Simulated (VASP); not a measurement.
# CaTiBr6 in VASP: settings compared

CaTiBr6 is run at these levels: r2SCAN+rVV10, PBEsol; tasks: single point.

Program: VASP 6.6.1. These are calculated values, not measurements. Logs are shortened: lines on timing, memory, paths and dates and some standing lists are left out, and cuts for length are marked.

### 1 The cell of the first run

It takes space group R-3 (No. 148, trigonal). The conventional cell has a = 11.274 Å, b = 11.274 Å, c = 7.020 Å, α = 90.00°, β = 90.00°, γ = 120.00°. Ca (site symmetry -3) has 6 Br at 2.89 Å and 2 Ti at 3.51 Å within 3.8 Å. Ti (site symmetry -3) has 6 Br at 2.52 Å within 3.3 Å. Within 3.3 Å of Br (site symmetry 1) lie 1 Ti at 2.52 Å and 1 Ca at 2.89 Å.

### 2 Single point, r2SCAN+rVV10

Input file POSCAR:

```
CaTiBr6
1.0
    5.6370819322      3.2545707710      2.3398546215
   -5.6370819322      3.2545707710      2.3398546215
    0.0000000000     -6.5091415420      2.3398546215
Ca Ti Br
1 1 6
Direct
    0.0000000000      0.0000000000      0.0000000000
    0.5000000000      0.5000000000      0.5000000000
    0.4780738839      0.2781302520      0.1156074404
    0.2781302520      0.1156074404      0.4780738839
    0.8843925596      0.5219261161      0.7218697480
    0.7218697480      0.8843925596      0.5219261161
    0.5219261161      0.7218697480      0.8843925596
    0.1156074404      0.4780738839      0.2781302520
```

Input file INCAR.step1:

```
PREC = Accurate ; ENCUT = 520
ISMEAR = -1 ; SIGMA = 0.03
LREAL = F ; LASPH = T
NELM = 60 ; NBANDS = 42
GGA = PE ; ALGO = Normal
EDIFF = 1E-4 ; LWAVE = T
LCHARG = F
```

Input file INCAR.step2:

```
PREC = Accurate ; ENCUT = 520
EDIFF = 1E-6 ; ISMEAR = -1
SIGMA = 0.03 ; LREAL = F
LASPH = T ; NELM = 60
ALGO = Normal ; ISIF = 2
LWAVE = F ; LCHARG = F
METAGGA = R2SCAN ; LMIXTAU = T
LUSE_VDW = T ; IVDW_NL = 2
BPARAM = 11.95 ; CPARAM = 0.0093
NBANDS = 42 ; ISTART = 1
```

Input file KPOINTS:

```
Automatic mesh
0
Gamma
  4 4 4
```

Potentials or basis: VASP PAW PBE potentials, release 64 (Ca_sv, Ti_sv, Br).

On the command line:

```bash
$ cat potpaw_PBE.64/Ca_sv/POTCAR potpaw_PBE.64/Ti_sv/POTCAR potpaw_PBE.64/Br/POTCAR > POTCAR
$ cp INCAR.step1 INCAR
$ mpirun -np 1 vasp_std > vasp.out
$ cp INCAR.step2 INCAR
$ mpirun -np 1 vasp_std > vasp.out
```

OUTCAR:

```text
PREC = Accurate
   ENCUT = 520
   EDIFF = 1E-6
   ISMEAR = -1
   LREAL = F
   LASPH = T
   NELM = 60
   ISIF = 2
   METAGGA = R2SCAN
   IVDW_NL = 2
   BPARAM = 11.95
   ISTART = 1

 ion  position               nearest neighbor table
   1  0.000  0.000  0.000-   5 2.89   8 2.89   7 2.89   3 2.89   4 2.89   6 2.89
   2  0.500  0.500  0.500-   5 2.52   8 2.52   7 2.52   3 2.52   4 2.52   6 2.52
   3  0.478  0.278  0.116-   2 2.52   1 2.89
   4  0.278  0.116  0.478-   2 2.52   1 2.89
   5  0.884  0.522  0.722-   2 2.52   1 2.89
   6  0.722  0.884  0.522-   2 2.52   1 2.89
   7  0.522  0.722  0.884-   2 2.52   1 2.89
   8  0.116  0.478  0.278-   2 2.52   1 2.89

  LATTYP: Found a trigonal (rhomboedric) cell.
 ALAT       =     6.9169244078
 COS(alpha) =    -0.3283503391

  Lattice vectors:

 A1 = (   5.6370819322,   3.2545707710,   2.3398546215)
 A2 = (  -5.6370819322,   3.2545707710,   2.3398546215)
 A3 = (   0.0000000000,  -6.5091415420,   2.3398546215)

Analysis of symmetry for initial positions (statically):
=====================================================================
 Subroutine PRICEL returns:
 Original cell was already a primitive cell.

 Routine SETGRP: Setting up the symmetry group for a
 trigonal (rhombohedral) supercell.

 Subroutine GETGRP returns: Found  6 space group operations
 (whereof  6 operations were pure point group operations)
 out of a pool of 12 trial point group operations.

The static configuration has the point symmetry S_6 .

Analysis of symmetry for dynamics (positions and initial velocities):
=====================================================================
 Subroutine PRICEL returns:
 Original cell was already a primitive cell.

 Routine SETGRP: Setting up the symmetry group for a
 trigonal (rhombohedral) supercell.

 Subroutine GETGRP returns: Found  6 space group operations
 (whereof  6 operations were pure point group operations)
 out of a pool of 12 trial point group operations.

The dynamic configuration has the point symmetry S_6 .

 Subroutine INISYM returns: Found  6 space group operations
 (whereof  6 operations are pure point group operations),
 and found     1 'primitive' translations

----------------------------------------------------------------------------------------

                                     Primitive cell

  volume of cell :     257.5658

  direct lattice vectors                    reciprocal lattice vectors
     5.637081932  3.254570771  2.339854621     0.088698374  0.051210030  0.142458993
    -5.637081932  3.254570771  2.339854621    -0.088698374  0.051210030  0.142458993
     0.000000000 -6.509141542  2.339854621     0.000000000 -0.102420060  0.142458993

  length of vectors
     6.916924408  6.916924408  6.916924408     0.175454933  0.175454933  0.175454933

  position of ions in fractional coordinates (direct lattice)
     0.000000000  0.000000000  0.000000000
     0.500000000  0.500000000  0.500000000
     0.478073884  0.278130252  0.115607440
     0.278130252  0.115607440  0.478073884
     0.884392560  0.521926116  0.721869748
     0.721869748  0.884392560  0.521926116
     0.521926116  0.721869748  0.884392560
     0.115607440  0.478073884  0.278130252

  ion indices of the primitive-cell ions
   primitive index   ion index
                 1           1
                 2           2
                 3           3
                 4           4
                 5           5
                 6           6
                 7           7
                 8           8

----------------------------------------------------------------------------------------

 KPOINTS: Automatic mesh

Automatic generation of k-mesh.
 Grid dimensions read from file:
 generate k-points for:    4    4    4

 Generating k-lattice:

  Cartesian coordinates                     Fractional coordinates (reciprocal lattice)
     0.022174593  0.012802507  0.035614748     0.250000000  0.000000000  0.000000000
    -0.022174593  0.012802507  0.035614748     0.000000000  0.250000000  0.000000000
     0.000000000 -0.025605015  0.035614748     0.000000000  0.000000000  0.250000000

  Length of vectors
     0.043863733  0.043863733  0.043863733

  Shift w.r.t. Gamma in fractional coordinates (k-lattice)
     0.000000000  0.000000000  0.000000000

 Subroutine IBZKPT returns following result:
 ===========================================

 Found     14 irreducible k-points:

 Following reciprocal coordinates:
            Coordinates               Weight
  0.000000  0.000000  0.000000      1.000000
  0.250000 -0.000000 -0.000000      6.000000
  0.500000 -0.000000 -0.000000      3.000000
  0.250000  0.250000 -0.000000      6.000000
  0.500000  0.250000  0.000000      6.000000
  0.500000 -0.000000 -0.250000      6.000000
 -0.250000  0.250000  0.000000      6.000000
  0.500000  0.500000 -0.000000      3.000000
  0.250000  0.250000  0.250000      2.000000
  0.500000  0.250000  0.250000      6.000000
 -0.250000  0.250000  0.250000      6.000000
  0.500000  0.500000  0.250000      6.000000
 -0.250000  0.500000  0.250000      6.000000
  0.500000  0.500000  0.500000      1.000000
   k-points           NKPTS =     14   k-points in BZ     NKDIM =     14   number of bands    NBANDS=     42
   number of dos      NEDOS =    301   number of ions     NIONS =      8
   total plane-waves  NPLWV = 157464
   dimension x,y,z NGX =    54 NGY =   54 NGZ =   54
   dimension x,y,z NGXF=   108 NGYF=  108 NGZF=  108
   ions per type =               1   1   6
   NGX,Y,Z   is equivalent  to a cutoff of  12.98, 12.98, 12.98 a.u.
   NGXF,Y,Z  is equivalent  to a cutoff of  25.96, 25.96, 25.96 a.u.
 SYSTEM =  unknown system
   PREC   = accura    normal or accurate (medium, high low for compatibility)
   ISTART =      1    job   : 0-new  1-cont  2-samecut
   ICHARG =      0    charge: 1-file 2-atom 10-const
   ISPIN  =      1    spin polarized calculation?
   LNONCOLLINEAR =      F non collinear calculations
   LSORBIT =      F    spin-orbit coupling
   LASPH  =      T    aspherical Exc in radial PAW
   ENCUT  =  520.0 eV  38.22 Ry    6.18 a.u.  12.86 12.86 12.86*2*pi/ulx,y,z
   NELM   =     60;   NELMIN=  2; NELMDL=  0     # of ELM steps
   EDIFF  = 0.1E-05   stopping-criterion for ELM
   LREAL  =      F    real-space projection
   EDIFFG = 0.1E-04   stopping-criterion for IOM
   NSW    =      0    number of steps for IOM
   IBRION =     -1    ionic relax: 0-MD 1-quasi-New 2-CG
   NFREE  =      0    steps in history (QN), initial steepest desc. (CG)
   ISIF   =      2    stress and relaxation
   ISYM   =      2    0-nonsym 1-usesym 2-fastsym
   POTIM  = 0.5000    time-step for ionic-motion
   TEBEG  =    0.0;   TEEND  =   0.0 temperature during run
   PSTRESS=    0.0 pullay stress
   NELECT =      64.0000    total number of electrons
   NUPDOWN=      -1.0000    fix difference up-down
   EMIN   =  10.00;   EMAX   =-10.00  energy-range for DOS
   EFERMI =   0.00;   METHOD = LEGACY
   ISMEAR =    -1;   SIGMA  =   0.03  broadening in eV -4-tet -1-fermi 0-gaus
   EFERMI_NEDOS =   21; number of points for ismear=-14 and -15
   IALGO  =     38    algorithm
   IMIX   =      4    mixing-type and parameters
     AMIX     =   0.40;   BMIX     =  1.00
     AMIX_MAG =   1.60;   BMIX_MAG =  1.00
  volume/ion in A,a.u.               =      32.20       217.27
  Fermi-wavevector in a.u.,A,eV,Ry     =   1.029213  1.944931 14.412382  1.059280
  Thomas-Fermi vector in A             =   2.163249
   LORBIT       =      0    0 simple, 1 ext, 2 COOP (PROOUT), +10 PAW based schemes
   METAGGA = R2SCAN    functional components
   LHFCALC =     F    Hartree Fock is set to
   AEXX    =    0.0000 exact exchange contribution
   IVDW_NL    =     2    kernel type
   BPARAM     =11.9500
   IVDW    =     0    specifies the selected vdW correction
   LEPSILON=     F    determine dielectric tensor
   LRPA    =     F    only Hartree local field effects (RPA)
 non-spin polarized calculation
  energy-cutoff  :      520.00
  volume of cell :      257.57
 maximum number of plane-waves:      6950
 NGX is ok and might be reduce to    54
   NGX = 25   NGY = 25   NGZ = 25

 number of electron      64.0000000 magnetization

 Free energy of the ion-electron system (eV)
  ---------------------------------------------------
  ext. energy  EPLUGINS =         0.00000000
  ---------------------------------------------------
  free energy    TOTEN  =      -110.84858744 eV

  energy without entropy =     -110.84858744  energy(sigma->0) =     -110.84858744

 E-fermi :   0.4897     XC(G=0):  -8.4562

 val. band max:       -0.3478802784   @ k =   0.2500   0.2500   0.2500
 cond. band min:       1.2301527727   @ k =   0.5000   0.5000  -0.0000
 fundamental gap:      1.5780330510
 Fermi energy:         0.4896667805

 k-point     1 :       0.0000    0.0000    0.0000
  band No.  band energies     occupation
      1     -60.2503      2.00000
      2     -41.3516      2.00000
      3     -35.4234      2.00000
      4     -35.3753      2.00000
      5     -35.3753      2.00000
      6     -21.5290      2.00000
[... 34 lines left out ...]
     41       6.1236      0.00000
     42       6.7092      0.00000

 k-point     2 :       0.2500   -0.0000   -0.0000
  band No.  band energies     occupation
      1     -60.2503      2.00000
      2     -41.3516      2.00000
      3     -35.4234      2.00000
      4     -35.3753      2.00000
      5     -35.3753      2.00000
      6     -21.5303      2.00000
[... 34 lines left out ...]
     41       6.2690      0.00000
     42       6.6054      0.00000

 k-point     3 :       0.5000   -0.0000   -0.0000
  band No.  band energies     occupation
      1     -60.2503      2.00000
      2     -41.3516      2.00000
      3     -35.4233      2.00000
      4     -35.3754      2.00000
      5     -35.3753      2.00000
      6     -21.5315      2.00000
[... 447 lines left out ...]
      4     -35.3754      2.00000
      5     -35.3753      2.00000
      6     -21.5315      2.00000
[... 34 lines left out ...]
     41       6.5772      0.00000
     42       6.6137      0.00000

 k-point    14 :       0.5000    0.5000    0.5000
  band No.  band energies     occupation
      1     -60.2503      2.00000
      2     -41.3516      2.00000
      3     -35.4233      2.00000
      4     -35.3753      2.00000
      5     -35.3753      2.00000
      6     -21.5314      2.00000
[... 34 lines left out ...]
     41       6.6613      0.00000
     42       6.6613      0.00000

------------------------ aborting loop because EDIFF is reached ----------------------------------------

  FORCE on cell =-STRESS in cart. coord.  units (eV):
  Direction    XX          YY          ZZ          XY          YZ          ZX
  --------------------------------------------------------------------------------------
  -------------------------------------------------------------------------------------
  Total        0.1175291      0.1175291      0.3209278      0.0000008     -0.0000000      0.0000000
  in kB        0.7310850      0.7310850      1.9963182      0.0000048     -0.0000000      0.0000000
  external PRESSURE =       1.1528294 kB  Pullay stress =       0.0000000 kB

 VOLUME and BASIS-vectors are now :
 -----------------------------------------------------------------------------
  energy-cutoff  :      520.00
  volume of cell :      257.57
      direct lattice vectors                 reciprocal lattice vectors
     5.637081932  3.254570771  2.339854621     0.088698374  0.051210030  0.142458993
    -5.637081932  3.254570771  2.339854621    -0.088698374  0.051210030  0.142458993
     0.000000000 -6.509141542  2.339854621     0.000000000 -0.102420060  0.142458993

 POSITION                                       TOTAL-FORCE (eV/Angst)
 -----------------------------------------------------------------------------------
      0.00000      0.00000      0.00000         0.000000      0.000000      0.000000
      0.00000      0.00000      3.50978         0.000000      0.000000     -0.000000
      1.12710      1.70861      2.03991         0.011768      0.019399      0.012287
      0.91615     -1.83040      2.03991         0.010916     -0.019891      0.012287
      2.04325     -0.12179      4.97965         0.022684     -0.000492     -0.012287
     -0.91615      1.83040      4.97965        -0.010916      0.019891     -0.012287
     -1.12710     -1.70861      4.97965        -0.011768     -0.019399     -0.012287
     -2.04325      0.12179      2.03991        -0.022684      0.000492      0.012287
 -----------------------------------------------------------------------------------
    total drift:                               -0.000000     -0.000000      0.000000

  FREE ENERGIE OF THE ION-ELECTRON SYSTEM (eV)
  ---------------------------------------------------
  free  energy   TOTEN  =      -110.8485874388 eV

  energy  without entropy=     -110.8485874388  energy(sigma->0) =     -110.84858744
```

Run time: 14 min. Hardware: 1 thread of Intel Xeon Platinum 8488C (Sapphire Rapids), shared host; peak memory 1.1 GiB.

What came out:

* Free energy: -110.8486 eV
* Pressure: 0.1 GPa
* Largest force: 0.026 eV/Å
* Band gap on the k mesh: 1.58 eV (least direct gap 1.72 eV)

Forces in eV/Å, atoms in the order of the input:
```
Ca   0.000  0.000  0.000
Ti   0.000  0.000  0.000
Br   0.012  0.019  0.012
Br   0.011 -0.020  0.012
Br   0.023  0.000 -0.012
Br  -0.011  0.020 -0.012
Br  -0.012 -0.019 -0.012
Br  -0.023  0.000  0.012
```

Stress tensor (GPa, compression positive):
```
0.07 0.00 0.00
0.00 0.07 0.00
0.00 0.00 0.20
```

Caveat: the PAW data sets were made with another functional, which shifts forces and pressure a little. A k mesh can miss the band edges.

### 3 Single point, PBEsol

This run uses another cell than the first one, of 33.91 Å³/atom.

Input file INCAR:

```
SYSTEM = CaTiBr6
PREC = Accurate
ENCUT = 520
EDIFF = 1E-7
ISMEAR = -1
SIGMA = 0.05
LREAL = .FALSE.
LASPH = .TRUE.
NELM = 80
ALGO = Normal
ISIF = 2
LWAVE = .FALSE.
LCHARG = .FALSE.
GGA = PS
NBANDS = 42
```

Input file KPOINTS:

```
Automatic mesh
0
G
  4 4 4
  0 0 0
```

Input file POSCAR:

```
CaTiBr6
1.0
    5.8149822617      3.3535241701      2.3172005381
   -5.8149775470      3.3540997726      2.3161475141
    0.0005480114     -6.7095757251      2.3195241609
Ca Ti Br
1 1 6
Direct
   -0.0073504864     -0.0075086489      0.0087974234
    0.4926418054      0.4925628661      0.5087170388
    0.4630612273      0.2750115681      0.1283292568
    0.2748671911      0.1119748220      0.4790294435
    0.8729616265      0.5222949476      0.7265100241
    0.7106355830      0.8731171100      0.5384749534
    0.5221149321      0.7101827346      0.8890294656
    0.1122167765      0.4626838028      0.2910313696
```

Potentials or basis: VASP PAW PBE potentials, release 64 (Ca_sv, Ti_sv, Br).

On the command line:

```bash
$ cat potpaw_PBE.64/Ca_sv/POTCAR potpaw_PBE.64/Ti_sv/POTCAR potpaw_PBE.64/Br/POTCAR > POTCAR
$ mpirun -np 1 vasp_std > vasp.out
```

Run time: 10 min. Hardware: 1 thread of Intel Xeon Platinum 8488C (Sapphire Rapids), shared host; peak memory 0.65 GiB.

Results (log left out):

```yaml
Free_energy: -33.1061 eV
Pressure: 0.1 GPa
Largest_force: 0.020 eV/Å
Band_gap_on_the_k_mesh: 1.33 eV (least direct gap 1.44 eV)
```

Forces on the atoms (eV/Å):
```
Ca   0.000  0.001  0.000
Ti   0.000  0.000  0.000
Br   0.010  0.016  0.000
Br   0.008 -0.017  0.000
Br   0.020 -0.001 -0.001
Br  -0.009  0.016  0.000
Br  -0.010 -0.017  0.000
Br  -0.019  0.001  0.002
```

Levels at points of the mesh, in eV from the valence-band top:
```tsv
k point	band 29	band 30	band 31	band 32	band 33	band 34	band 35	band 36
(0.00, 0.00, 0.00)	-0.39	-0.31	-0.23	-0.23	1.42	1.56	1.56	3.35
(0.50, 0.00, 0.00)	-0.52	-0.47	-0.35	-0.21	1.53	1.59	1.77	3.28
(0.00, 0.50, 0.00)	-0.51	-0.47	-0.35	-0.21	1.53	1.59	1.77	3.28
(0.50, 0.50, 0.00)	-0.73	-0.71	-0.28	-0.11	1.33	1.62	1.79	3.27
(0.00, 0.00, 0.50)	-0.52	-0.47	-0.35	-0.21	1.53	1.59	1.77	3.28
(0.50, 0.00, 0.50)	-0.73	-0.71	-0.28	-0.11	1.33	1.62	1.80	3.27
(0.00, 0.50, 0.50)	-0.73	-0.71	-0.28	-0.11	1.33	1.62	1.80	3.27
(0.50, 0.50, 0.50)	-0.74	-0.48	-0.48	-0.40	1.63	1.65	1.65	3.27
```

Caveat: the PAW data sets were made with another functional, which shifts forces and pressure a little.
